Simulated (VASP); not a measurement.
These are PBE GGA, VASP's PBE PAW potentials (set 64) (plane waves; VASP) values and carry that method's errors.

VASP input:

### INCAR
```
MAGMOM=2*1.6
LASPH=.TRUE.   ! aspherical one-centre terms
NELM=100
SYSTEM=Co
LREAL=.FALSE.   ! projection in real space or not
ISPIN=2
ISMEAR=1   ! Methfessel-Paxton
ALGO=Normal
EDIFF=1E-7
EDIFFG=-0.01   ! ionic stop
GGA=PE   ! PBE
SIGMA=0.1   ! width (eV)
NSW=30   ! most ionic steps
ISIF=2
PREC=Accurate
LCHARG=.FALSE.
ENCUT=480
LMAXMIX=4
LWAVE=.FALSE.
IBRION=2
LORBIT=10
```

**KPOINTS**
```
kpoints
0
G
 16 16 8
0 0 0
```

File POSCAR:
```
Co
1.0
  1.2451398255  -2.1350792144   0.0000000000
  1.2451398255   2.1350792144   0.0000000000
  0.0000000000   0.0000000000   3.9829672350
Co
2
Cart
  1.2451398255   0.7116944949   0.9957418087
  1.2451398255  -0.7116944949   2.9872254262
```

POTCAR, in this order: Co (PBE.64 set). Program: vasp_std.

Estimate the energy per atom (σ→0), cell moment, band gap (on the k-mesh).

| Quantity | Value |
|---|---|
| energy per atom (σ→0) | -7.033 eV/atom |
| cell moment | 3.13 μB |
| band gap (on the k-mesh) | none (metal, semimetal or under 0.01 eV) |

**OSZICAR**
```
...
       N       E                     dE             d eps       ncg     rms          rms(c)
DAV:   1    -0.140649070847E+02    0.14277E-03   -0.57780E-02 22040   0.171E+00    0.107E-01
DAV:   2    -0.140650855949E+02   -0.17851E-03   -0.88209E-04 26667   0.364E-01    0.518E-02
DAV:   3    -0.140651033237E+02   -0.17729E-04   -0.26719E-05 25730   0.440E-02    0.140E-02
DAV:   4    -0.140650964989E+02    0.68248E-05   -0.14965E-05 24322   0.287E-02    0.789E-03
DAV:   5    -0.140650969338E+02   -0.43487E-06   -0.89311E-07 24931   0.919E-03    0.219E-03
DAV:   6    -0.140650968687E+02    0.65141E-07   -0.69775E-08 14463   0.245E-03
   3 F= -.14065097E+02 E0= -.14065436E+02  d E =-.920716E-04  mag=     3.1270
```

The compound is Co in the hcp structure. This cell was strained or had an atom moved on purpose. Symmetry was kept, so distortions that lower it aren't found.
